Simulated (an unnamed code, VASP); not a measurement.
# W2N in two plane-wave programs, part 2 of 2

Aim: how closely do two programs agree when they are given the same cell, functional and k mesh? The cell is taken from a series of runs on this material, whose earlier steps may have relaxed, scaled, displaced or heated it; both programs get it as it stands.

VASP 6.6.1 and the unnamed code.

So far: The starting structure; VASP: zone-centre phonons, PBE.

## (3) the unnamed code: zone-centre phonons, PBE

Level of this step: the unnamed code beside VASP: Kohn-Sham DFT, plane waves, PBE (unnamed code).

The unnamed code runs on its PAW soft_1 files.

The same cell, functional, mesh and smearing now go to the unnamed code, which takes its cutoff from its data sets.

File input.yaml:

```yaml
crystal:
  lattice:
    - [2.6962834156, 0.0, 0.0]
    - [-1.3481417078, 2.4072679729, 0.0]
    - [0.0, 0.0, 29.6237063742]
  atoms:
    - { symbol: "N", position: [0.0, 0.0, 0.3375674831] }
    - { symbol: W, position: [0.3304201584, 0.6608403168, 0.3875969496] }
    - { symbol: W, position: [0.6695798416, 0.3391596832, 0.2875380166] }
  periodic: [true, true, false]
kpoints:
  mp_grid: { grid: [18, 18, 1] }
hamiltonian:
  xc: pbe
  pseudopotentials: { kind: paw, paw: { folder: soft_1 } }
scf:
  occupations: { method: methfessel_paxton, width: 0.2 }
output:
  eigenvalues: true
phonons:
  method: dfpt
```

Command:

```sh
$ dft run input.yaml --threads 4 --pin off --max-ram 16384MiB --backend cpu --events-out ev --progress --plain --runs-dir out
```

Numbers of over 12 decimals in the logs are rounded to 6 here.

The program printed:

```text
Warning: crystal.symmetry: narrowed to the stabiliser of the run's FFT grids — unitary ops 4 → 2. A phonons.method: dfpt run fills in the rows of the dynamical matrix that it does not solve by its symmetry operations, which is exact only for operations that map its FFT grids onto themselves: filled in by any other, the frequencies could depend on the order in which like atoms are typed, or, by more than the grids' own error, on where the crystal sits among the grids' points. Excluded: 2 operations. The run can therefore solve more perturbations, solve them on more k-points, or both, and cost more. [rest of the remark cut]
Engine: dft, aarch64-unknown-linux-gnu
Pseudopotentials: kind: paw
Pseudopotential: N, paw, valence charge 5, recommended cutoff 420 eV (normal), soft_1/N.paw
Pseudopotential: W, paw, valence charge 14, recommended cutoff 420 eV (normal), soft_1/W.paw
Functional definition: PBE
  parameter kappa = 0.804
  parameter beta = 0.066725
  exchange = pbe_x(kappa = kappa, mu = beta*pi^2/3)
  correlation = pbe_c(beta = beta)
Crystal: 3 atoms, lattice volume = 192.278 Å³
Basis set: ecut = 420 eV, 3779 PW (Γ), exchange–correlation on 40×40×400 points (8 copies of the dense FFT grid, shifted against one another)
Bands: 21, of which v1, the nominal top of the filled ones, is band 17 counted from 1 (16 counted from 0)
Symmetry: 4 space group operations
k-points: 91 of 324 (irreducible under 2 space group operations, time reversal used)
Non-local potential: N, projectors of the file, l = 0: 2, l = 1: 2, l = 2: 1
Non-local potential: W, projectors of the file, l = 0: 3, l = 1: 2, l = 2: 2, l = 3: 1
PAW form: soft (Blöchl's): semilocal exchange-correlation on the pseudo side does not see the compensation charge
PAW one-centre angular grid: N, 110 points (default); XC on 64 Gauss nodes
PAW one-centre angular grid: W, 590 points (default); XC on 64 Gauss nodes
Initial density: superposition of atomic densities (neutral atoms: chi_scale 0, normalization atom)
Initial wavefunctions: pseudopotential atomic-orbital guess
Functional: x = pbe(κ = 0.804, μ = 0.219515), c = pbe(β = 0.066725)
SCF iter   1: F=—  HF=-21154.744602 eV  |F-HF|=—  |Δ(HF+E_count)|=         —  Δρ=5.53e-2  dr2=7.88e0  ethr=3.10e-3  ⟨swp⟩=12.0  Hψ=16140  notcnv=0
preconditioner: auto → LDOS  [metal: Δε(μ)=0.003 eV  Ē_g=8.311 eV  σ=0.200 eV  W_gap=0.01  n_scr=18 (ndim 8)  ℏωp=11.0 eV  f_vac=0.736  D(μ)=2.48/eV (n_scr^D=14)  β→1.0]
SCF iter   2: F=—  HF=-21153.134629 eV  |F-HF|=—  |Δ(HF+E_count)|=    1.61e0  S|Δr|=    0.00e0  Δρ=2.26e-2  dr2=7.61e-1  ethr=3.10e-3  ⟨swp⟩=4.1  Hψ=6368  notcnv=0  defer=24
SCF iter   3: F=—  HF=-21152.916932 eV  |F-HF|=—  |Δ(HF+E_count)|=   2.18e-1  S|Δr|=    0.00e0  Δρ=4.37e-3  dr2=4.70e-2  ethr=2.31e-3  ⟨swp⟩=3.5  Hψ=5291  notcnv=0  defer=2
SCF iter   4: F=—  HF=-21152.913384 eV  |F-HF|=—  |Δ(HF+E_count)|=   3.55e-3  S|Δr|=    0.00e0  Δρ=1.43e-3  dr2=7.70e-3  ethr=1.42e-4  ⟨swp⟩=3.3  Hψ=4145  notcnv=0  defer=2
SCF iter   5: F=—  HF=-21152.912457 eV  |F-HF|=—  |Δ(HF+E_count)|=   9.27e-4  S|Δr|=    0.00e0  Δρ=4.54e-4  dr2=4.29e-4  ethr=2.33e-5  ⟨swp⟩=3.8  Hψ=4432  notcnv=0  defer=2
SCF iter   6: F=—  HF=-21152.912593 eV  |F-HF|=—  |Δ(HF+E_count)|=   1.36e-4  S|Δr|=    0.00e0  Δρ=1.32e-4  dr2=7.70e-5  ethr=1.30e-6  ⟨swp⟩=3.9  Hψ=4712  notcnv=0  defer=2
SCF iter   7: F=—  HF=-21152.912618 eV  |F-HF|=—  |Δ(HF+E_count)|=   2.51e-5  S|Δr|=    0.00e0  Δρ=3.55e-5  dr2=5.13e-6  ethr=2.33e-7  ⟨swp⟩=3.8  Hψ=3791  notcnv=0  defer=2
SCF iter   8: F=—  HF=-21152.912612 eV  |F-HF|=—  |Δ(HF+E_count)|=   6.00e-6  S|Δr|=    0.00e0  Δρ=8.40e-6  dr2=1.89e-7  ethr=1.55e-8  ⟨swp⟩=3.9  Hψ=4665  notcnv=0  defer=2
SCF iter   9: F=—  HF=-21152.912610 eV  |F-HF|=—  |Δ(HF+E_count)|=   1.95e-6  S|Δr|=    0.00e0  Δρ=1.40e-6  dr2=5.61e-9  ethr=5.74e-10  ⟨swp⟩=3.9  Hψ=4310  notcnv=0  defer=2
SCF iter  10: F=—  HF=-21152.912610 eV  |F-HF|=—  |Δ(HF+E_count)|=   2.28e-8  S|Δr|=    0.00e0  Δρ=3.68e-7  dr2=1.67e-10  ethr=1.70e-11  ⟨swp⟩=4.3  Hψ=4725  notcnv=0  defer=2
SCF iter  11: F=-21152.912610 eV  HF=-21152.912610 eV  |F-HF|=1.13e-10  |Δ(HF+E_count)|=   2.85e-9  S|Δr|=    0.00e0  Δρ=9.63e-8  dr2=9.34e-12  ethr=1.00e-12  ⟨swp⟩=14.5  Hψ=20037  notcnv=0
SCF 1 converged in 11 iterations: F = -21152.912610 eV  dr2 = 9.34e-12
  greatest PAW one-centre occupation: 0.999 electrons in one spin orbital (limit 2), on the W atom at site 2 (counted from 0), in its partial waves of l = 0
DFPT response loops at Γ: preconditioner auto → none (partly filled bands, converged f_vac=0.740); β = 0.50; Broyden in place of MSR1
SCF converged after 11 iterations
Stability not checked: this state was not tested for a lower state beside it, because cold or Methfessel-Paxton smearing, or corrected tetrahedra, fill the levels in a way that the test cannot read (fill_not_monotonic; see scf.lower_state_search)
Free energy (F): -21152.912610 eV
Harris-Foulkes:  -21152.912610 eV  (|F-HF|=1.13e-10)
Internal energy: -21152.913731 eV  (E = F + TS)
E sigma→0 (E₀):  -21152.912890 eV
Entropy (-TS):   0.001120 eV (0.373 meV/atom)
Fermi energy:    -5.348980 eV
--- Per-component energies (eV) ---
  E_band       = -1032.215434
  E_kinetic    = 972.554725
  E_local      = -88472.998549  (includes V_loc(G=0)·N_el)
  E_nonlocal   = -14.976134
  E_hartree    = 43681.713272
  E_xc         = -592.801704
  E_vxc        = -535.364309  (∫ρ·V_xc dr)
  E_paw        = -17283.666420  (= ΣΔE_a)
  E_vpaw       = -344.858748  (= ΣTr[D̂ρ^β])
  E_aug_tail   = 0.001142  (compensation charges beyond the density's cutoff)
  E_ewald      = 40557.259938
  E_smearing   = 0.001120  (= −TS)
  E_closure    = 0.000000  (closes the sum)
  Σ components = -21152.912610   (vs F -21152.912610, Δ=0.00e0)
--- Band table (eV; the first three rows and the last of 91) ---
  k-point 0: bands = [... 13 lower, -6.8096, -6.7332, -6.6894, -6.5815, -5.9463, -4.9402, -4.3347, -3.4618]
  k-point 1: bands = [... 13 lower, -7.2491, -6.6551, -6.6296, -6.4173, -5.8263, -5.0582, -4.3534, -3.2245]
  k-point 2: bands = [... 13 lower, -7.7898, -6.8296, -6.5648, -6.1744, -5.4710, -5.2093, -4.3338, -3.0596]
  k-point 90: bands = [... 13 lower, -7.4675, -7.1142, -6.6678, -5.2153, -4.1138, -3.6151, -2.3344, -1.7396]
--- Phonons (Γ-DFPT): 9 representative perturbations + reference, on 91 of 324 k-points (Σ response iterations 48) ---
  ASR residual: 6.817e-5 → 0.000e0 eV/Å²; symmetrization residual: 1.143e-5 eV/Å²
  The last average, over the group as it would stand without the narrowing to the FFT grids, took up to 4.003e-6 eV/Å² of the zone centre's force constants
  ASR residual per site (eV/Å²): 6.82e-5 5.67e-5 5.32e-5
  Γ frequencies (cm⁻¹): 0.00 0.00 0.00 82.82 90.86 157.68 320.72 336.43 556.19
  non-analytic LO–TO correction: not included (Born effective charges unavailable; polar crystals: no LO–TO splitting at Γ)
```

It took 2.2 min on 4 threads of Arm Neoverse V1, shared host; peak memory 1.3 GiB.

In the SCF lines HF is the Harris–Foulkes energy and dr2 the Hartree energy of the density residual, in eV; the loop may stop once dr2 is under the threshold and the program's other checks hold. Hψ counts applications of the Hamiltonian.

## (4) Differences

Known differences besides the potentials themselves: the unnamed code cuts the interaction across the vacuum, VASP repeats the sheet without a dipole correction; the data sets hold 33 valence electrons in the unnamed code (on its PAW soft_1 files) and 17 in VASP; the cutoff is 420 eV in the unnamed code and 600 eV in VASP. Total energies have different zeros and are not compared.

Compared:

```csv
quantity,unnamed code,VASP,difference
optical mode 1 (cm⁻¹),82.8,85.3,-2.90 %
optical mode 2 (cm⁻¹),90.9,92.7,-1.99 %
optical mode 3 (cm⁻¹),157.7,160.1,-1.51 %
optical mode 4 (cm⁻¹),320.7,334.0,-3.98 %
optical mode 5 (cm⁻¹),336.4,349.3,-3.70 %
optical mode 6 (cm⁻¹),556.2,572.7,-2.89 %
```

Modes are paired by rising frequency, not by their patterns, so a pair may set unlike modes beside each other; they are those without the splitting of longitudinal modes. Where the cell holds vacuum, a pressure given here is an average over it and none of the material.

## (5) Summary of results

```yaml
r_m_s_difference_of_the_optical_zone_centre_modes_each_program_s_sorted_by_frequency_zone_centre_phonons_pbe: 10 cm⁻¹
difference_in_optical_mode_4_zone_centre_phonons_pbe: -4.0 %
```

**Reading.** The r.m.s. difference of the optical zone-centre modes, each program's sorted by frequency is 10 cm⁻¹ (zone-centre phonons, PBE). The data sets hold unlike numbers of valence electrons (33 in the unnamed code and 17 in VASP), so part of the differences may come from the potentials. Among the rows given in per cent, the largest difference of the zone-centre phonons, PBE pair is in optical mode 4, -4.0 %. Such differences can come from data sets, numerical settings and the points named under the comparisons, not from the functional's error against experiment.

[Lines on the potential files, build, host, timing and source positions are cut from VASP's logs without a mark.]

[Logs are printed without paths, hosts, clocks, repeated set-up lines and the standing remarks that a program may print on its own settings, such as how far it seeks lower states.]

[Hosts, paths, dates, database ids (printed as entryN), source tags and the programs' standing remarks are cut or masked in the printed files.]

[VASP runs that did not converge can be left out without a line of their own.]
